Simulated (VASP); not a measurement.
Here is the system:

```xyz
24
Lattice="5.4132 0.0000 0.0000 0.0000 5.6223 0.0000 0.0000 0.0000 12.3006" Properties=species:S:1:pos:R:3 pbc="T T T"
Te     2.8310     0.6761     4.7179
Te     2.5822     4.9462     7.5827
Te     5.2888     4.9462    10.8682
Te     0.1244     0.6761     1.4324
Te     0.1244     2.1350     7.5827
Te     5.2888     3.4873     4.7179
Te     2.5822     3.4873     1.4324
Te     2.8310     2.1350    10.8682
O      3.9011     2.3160     4.1187
O      1.5121     3.3063     8.1819
O      4.2187     3.3063    10.2690
O      1.1945     2.3160     2.0316
O      1.1945     0.4952     8.1819
O      4.2187     5.1271     4.1187
O      1.5121     5.1271     2.0316
O      3.9011     0.4952    10.2690
O      1.9400     3.7447    11.9628
O      3.4732     1.8776     0.3378
O      0.7666     1.8776     5.8125
O      4.6466     3.7447     6.4881
O      4.6466     4.6887     0.3378
O      0.7666     0.9336    11.9628
O      3.4732     0.9336     6.4881
O      1.9400     4.6887     5.8125
```

Method: PBEsol GGA, VASP's PBE PAW potentials (set 64) (plane waves; VASP 6.6.1). Settings: LREAL = Auto, 400 eV cut-off, 3×3×1 Γ-centred mesh shifted by (0.5, 0.5, 0.5), Gaussian smearing of 0.010 eV, potentials Te O.

At this cut-off the stress carries a Pulay error, which pulls relaxed volumes low. Energy and stress use the plane-wave basis of the starting cell.

Task: The ions, cell shape and volume are relaxed. What does this cell relax into?

Result: 
```xyz
24
Lattice="5.2182 0.0000 0.0000 0.0000 5.6061 0.0000 0.0000 0.0000 11.7004" Properties=species:S:1:pos:R:3 pbc="T T T"
Te     2.6622     0.7311     4.4221
Te     2.5560     4.8750     7.2782
Te     5.1651     4.8750    10.2723
Te     0.0531     0.7311     1.4280
Te     0.0531     2.0719     7.2782
Te     5.1651     3.5342     4.4221
Te     2.5560     3.5342     1.4280
Te     2.6622     2.0719    10.2723
O      3.7217     2.3751     3.8042
O      1.4965     3.2310     7.8962
O      4.1056     3.2310     9.6543
O      1.1126     2.3751     2.0460
O      1.1126     0.4279     7.8962
O      4.1056     5.1782     3.8042
O      1.4965     5.1782     2.0460
O      3.7217     0.4279     9.6543
O      1.8247     3.7344    11.3482
O      3.3935     1.8717     0.3522
O      0.7844     1.8717     5.4980
O      4.4338     3.7344     6.2024
O      4.4338     4.6748     0.3522
O      0.7844     0.9313    11.3482
O      3.3935     0.9313     6.2024
O      1.8247     4.6748     5.4980
```
Space group Pbca (61), at a tolerance of 0.03 Å.

Task: How do energy and volume change from the first to the last step?

Result: The energy (σ→0) changes by -28.6 meV/atom and the volume by -8.6 %, in 33 ionic steps.

```tsv
step	E(σ→0) (eV)	max force (eV/Å)	pressure (GPa)	volume (Å³)
1	-137.4605	0.570	-2.21	374.36
2	-137.7584	0.395	-0.54	362.81
3	-137.7916	0.368	0.58	356.99
4	-137.9473	0.320	-1.37	352.84
5	-137.9532	0.428	-1.79	351.81
6	-138.0414	0.281	0.92	343.33
7	-138.0414	0.279	0.87	343.50
8	-138.0780	0.238	-0.03	343.48
9	-138.0803	0.328	-0.33	343.48
10	-138.1090	0.140	-0.12	342.81
11	-138.1159	0.156	0.06	342.28
12	-138.1233	0.110	0.00	342.27
13	-138.1336	0.074	-0.11	342.27
14	-138.1388	0.109	0.32	341.84
15	-138.1388	0.124	0.40	341.77
16	-138.1419	0.055	0.08	342.30
17	-138.1421	0.066	-0.05	342.53
18	-138.1421	0.064	-0.03	342.48
19	-138.1430	0.045	-0.05	342.48
20	-138.1438	0.057	-0.10	342.48
21	-138.1444	0.035	0.00	342.37
22	-138.1447	0.039	0.10	342.26
23	-138.1447	0.040	0.12	342.23
24	-138.1451	0.034	0.07	342.34
25	-138.1457	0.026	-0.09	342.66
```

The structure comes from a computed database's TeO2 entry; how it stands against other phases isn't given here. This run relaxes it. Symmetry was kept, so distortions that lower it aren't found. The k-mesh is coarse (spacing up to 0.54 per Å, 2π included), so the numbers may not be converged in it. The run is one of a series of settings (EDIFFG = -0.01, IBRION = 2, ISIF = 3, NSW = 50 against the base run), some of them coarse on purpose.
